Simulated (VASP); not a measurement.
Level of theory: LDA (Ceperley-Alder, Perdew-Zunger), VASP's LDA PAW potentials (set 64) (plane waves; VASP 6.6.1).

The input files of a VASP run:

File KPOINTS:
```
K-points
0
Gamma
15 15 15
```

### INCAR
```
LWAVE = F
SYSTEM = TaC
LCHARG = F
PSTRESS = 450
NELM = 100   # most electronic steps
LMAXMIX = 6
LASPH = T   # aspherical one-centre terms
ISIF = 3   # ions, shape and volume
IBRION = 2
ISMEAR = 1   # Methfessel-Paxton
NSW = 40
ALGO = Normal
EDIFFG = -0.02   # ionic stop
SIGMA = 0.1   # width (eV)
ENCUT = 620   # plane-wave cut-off (eV)
EDIFF = 1E-6   # SCF stop (eV)
LREAL = F
PREC = Accurate
```

File POSCAR:
```
TaC
1.0
  0.0000000000   2.1370590880   2.1370590880
  2.1370590880   0.0000000000   2.1370590880
  2.1370590880   2.1370590880   0.0000000000
Ta C
1 1
Cartesian
  2.1370590880   2.1370590880   0.0000000000
  2.1370590880   2.1370590880   2.1370590880
```

POTCAR, in this order: Ta_pv C (LDA.64 set). Program: vasp_std.

What VASP printed:

OUTCAR:
```
 ion  position               nearest neighbor table
   1  0.000  0.000  0.000-   2 2.14   2 2.14   2 2.14   2 2.14   2 2.14   2 2.14
   2  0.500  0.500  0.500-   1 2.14   1 2.14   1 2.14   1 2.14   1 2.14   1 2.14
  LATTYP: Found a face centered cubic cell.
 ALAT       =     4.2741181760
 Subroutine PRICEL returns:
 Original cell was already a primitive cell.
 Subroutine GETGRP returns: Found 48 space group operations
The static configuration has the point symmetry O_h .
The dynamic configuration has the point symmetry O_h .
 Subroutine INISYM returns: Found 48 space group operations
 Subroutine IBZKPT returns following result:
 Found    120 irreducible k-points:

 Following reciprocal coordinates:
            Coordinates               Weight
  0.000000  0.000000  0.000000      1.000000
  0.066667  0.000000  0.000000      8.000000
  0.133333  0.000000  0.000000      8.000000
  0.200000  0.000000  0.000000      8.000000
  0.266667  0.000000  0.000000      8.000000
  0.333333  0.000000  0.000000      8.000000
  0.400000  0.000000  0.000000      8.000000
  0.466667  0.000000  0.000000      8.000000
  0.066667  0.066667  0.000000      6.000000
  0.133333  0.066667  0.000000     24.000000
  0.200000  0.066667  0.000000     24.000000
  0.266667  0.066667  0.000000     24.000000
  0.333333  0.066667  0.000000     24.000000
  0.400000  0.066667  0.000000     24.000000
  0.466667  0.066667  0.000000     24.000000
 -0.466667  0.066667  0.000000     24.000000
 -0.400000  0.066667  0.000000     24.000000
 -0.333333  0.066667  0.000000     24.000000
 -0.266667  0.066667  0.000000     24.000000
 -0.200000  0.066667  0.000000     24.000000
 -0.133333  0.066667  0.000000     24.000000
 -0.066667  0.066667  0.000000     12.000000
  0.133333  0.133333  0.000000      6.000000
  0.200000  0.133333  0.000000     24.000000
  0.266667  0.133333  0.000000     24.000000
  0.333333  0.133333  0.000000     24.000000
  0.400000  0.133333  0.000000     24.000000
  0.466667  0.133333  0.000000     24.000000
 -0.466667  0.133333  0.000000     24.000000
 -0.400000  0.133333  0.000000     24.000000
 -0.333333  0.133333  0.000000     24.000000
 -0.266667  0.133333  0.000000     24.000000
 -0.200000  0.133333  0.000000     24.000000
 -0.133333  0.133333  0.000000     12.000000
  0.200000  0.200000  0.000000      6.000000
  0.266667  0.200000  0.000000     24.000000
  0.333333  0.200000  0.000000     24.000000
  0.400000  0.200000  0.000000     24.000000
  0.466667  0.200000  0.000000     24.000000
 -0.466667  0.200000  0.000000     24.000000
   k-points           NKPTS =    120   k-points in BZ     NKDIM =    120   number of bands    NBANDS=     11
   number of dos      NEDOS =    301   number of ions     NIONS =      2
   total plane-waves  NPLWV =  21952
   dimension x,y,z NGX =    28 NGY =   28 NGZ =   28
   dimension x,y,z NGXF=    56 NGYF=   56 NGZF=   56
   ions per type =               1   1
   PREC   = accura    normal or accurate (medium, high low for compatibility)
   ISTART =      0    job   : 0-new  1-cont  2-samecut
   ICHARG =      2    charge: 1-file 2-atom 10-const
   ISPIN  =      1    spin polarized calculation?
   LNONCOLLINEAR =      F non collinear calculations
   LSORBIT =      F    spin-orbit coupling
   INIWAV =      1    electr: 0-lowe 1-rand  2-diag
   ENCUT  =  620.0 eV  45.57 Ry    6.75 a.u.   6.14  6.14  6.14*2*pi/ulx,y,z
   NELM   =    100;   NELMIN=  2; NELMDL= -5     # of ELM steps
   EDIFF  = 0.1E-05   stopping-criterion for ELM
   LREAL  =      F    real-space projection
   NLSPLINE    = F    spline interpolate recip. space projectors
   LMAXMIX     =    6 max onsite mixed and CHGCAR
...
```

File OSZICAR:
```
       N       E                     dE             d eps       ncg     rms          rms(c)
DAV:   1     0.871213604885E+02    0.87121E+02   -0.93160E+03  2648   0.156E+03
DAV:   2    -0.241523443827E+02   -0.11127E+03   -0.10710E+03  3008   0.354E+02
DAV:   3    -0.274953608207E+02   -0.33430E+01   -0.32611E+01  3339   0.542E+01
DAV:   4    -0.275355243301E+02   -0.40164E-01   -0.40025E-01  3058   0.557E+00
DAV:   5    -0.275360373498E+02   -0.51302E-03   -0.51291E-03  3220   0.538E-01    0.316E+01
DAV:   6    -0.241076028335E+02    0.34284E+01   -0.14589E+01  2831   0.324E+01    0.128E+01
DAV:   7    -0.240479605260E+02    0.59642E-01   -0.26096E-01  2859   0.505E+00    0.716E+00
DAV:   8    -0.240161922588E+02    0.31768E-01   -0.39138E-02  2823   0.168E+00    0.276E-01
DAV:   9    -0.240154790017E+02    0.71326E-03   -0.44861E-03  3019   0.451E-01    0.115E-01
DAV:  10    -0.240153955687E+02    0.83433E-04   -0.62814E-04  2950   0.281E-01    0.263E-02
DAV:  11    -0.240153825262E+02    0.13043E-04   -0.48785E-05  2941   0.698E-02    0.123E-02
DAV:  12    -0.240153825385E+02   -0.12301E-07   -0.20294E-06  2419   0.169E-02
   1 F= -.18532846E+02 E0= -.18532556E+02  d E =-.185328E+02
```

OUTCAR:
```
------------------------ aborting loop because EDIFF is reached ----------------------------------------
  FORCE on cell =-STRESS in cart. coord.  units (eV):
  Direction    XX          YY          ZZ          XY          YZ          ZX
  --------------------------------------------------------------------------------------
  Total        5.4734071      5.4734071      5.4734071      0.0000000      0.0000000      0.0000000
  in kB      449.2506871    449.2506871    449.2506871      0.0000000      0.0000000      0.0000000
  external PRESSURE =      -0.7493129 kB  Pullay stress =     450.0000000 kB
  volume of cell :       19.52
      direct lattice vectors                 reciprocal lattice vectors
     0.000000000  2.137059088  2.137059088    -0.233966390  0.233966390  0.233966390
     2.137059088  0.000000000  2.137059088     0.233966390 -0.233966390  0.233966390
     2.137059088  2.137059088  0.000000000     0.233966390  0.233966390 -0.233966390
  FREE ENERGIE OF THE ION-ELECTRON SYSTEM (eV)
  ---------------------------------------------------
  free  energy   TOTEN  =       -24.0153825385 eV

  energy  without entropy=      -24.0145123100  energy(sigma->0) =      -24.01509246
  enthalpy is  TOTEN    =       -18.5328462145 eV   P V=        5.4825363240

 reached required accuracy - stopping structural energy minimisation
```
(Selected blocks of OUTCAR.)

The compound is TaC in the rock salt structure. It was relaxed first under an external pressure of 45 GPa. The electron count is odd and the run is not spin-polarised, which forces a metal.
